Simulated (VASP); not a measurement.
VASP runs on InP (zinc blende) share one base input (PBE GGA, plane waves, VASP's PBE PAW potentials (set 64)) and change the settings named in each case.

**INCAR**
```
! general
SYSTEM   =  InP
PREC     =  Accurate
ENCUT    =  400   ! plane-wave cut-off (eV)
LREAL    =  F   ! projection in real space or not
LASPH    =  T   ! aspherical one-centre terms

! electronic loop
EDIFF    =  1E-6   ! SCF stop (eV)
NELM     =  100   ! most electronic steps
ALGO     =  Normal   ! blocked Davidson
LMAXMIX  =  4   ! l cut-off of mixed one-centre charges

! smearing
ISMEAR   =  0   ! Gaussian
SIGMA    =  0.05   ! width (eV)

! functional
GGA      =  PE   ! PBE

! ions
ISIF     =  2   ! forces and stress, cell fixed

! output
LWAVE    =  F
LCHARG   =  F
```

File KPOINTS:
```
Automatic mesh
0
Gamma
7 7 7
0 0 0
```

POSCAR:
```
InP
1
    0.0000000000     2.9937000000     2.9937000000
    2.9937000000     0.0000000000     2.9937000000
    2.9937000000     2.9937000000     0.0000000000
In P
1 1
Direct
  0.0000000000   0.0000000000   0.0000000000
  0.2500000000   0.2500000000   0.2500000000
```

POTCAR, in this order: In_d P (PBE.64 set). Program: vasp_std.

| change | pressure (GPa) | electronic steps |
|---|---|---|
| base run | -0.89 | 13 |
| AMIX = 0.2, BMIX = 0.0001, IMIX = 1 | -0.84 | 30 |
| AMIX = 1.0, BMIX = 3.0, IMIX = 4 | -0.86 | 13 |
| AMIX = 0.05, BMIX = 3.0, IMIX = 1 | 0.40 | 96 |
| AMIX = 0.05, BMIX = 1.0, IMIX = 4 | -0.90 | 15 |
| AMIX = 0.6, BMIX = 1.0, IMIX = 1 | -0.87 | 16 |

Mixing settings change the path to self-consistency, not the converged pressure. The 0.40 GPa at AMIX = 0.05, BMIX = 3.0, IMIX = 1 is an artefact: the density moved so slowly that the energy change fell below EDIFF before the density was self-consistent.

Unless said otherwise, spin-orbit coupling is left out, though it shifts the bands of the heavy elements here.

Left out are runs that ran out of time, are held back, or changed the cell or the kind of run, fixed moments of cells without a moment, rows past the twelfth, gaps on odd meshes, pressures of charged cells and columns that move by less than the noise.

The compound is InP in the zinc blende structure. The cell was not relaxed at this level.
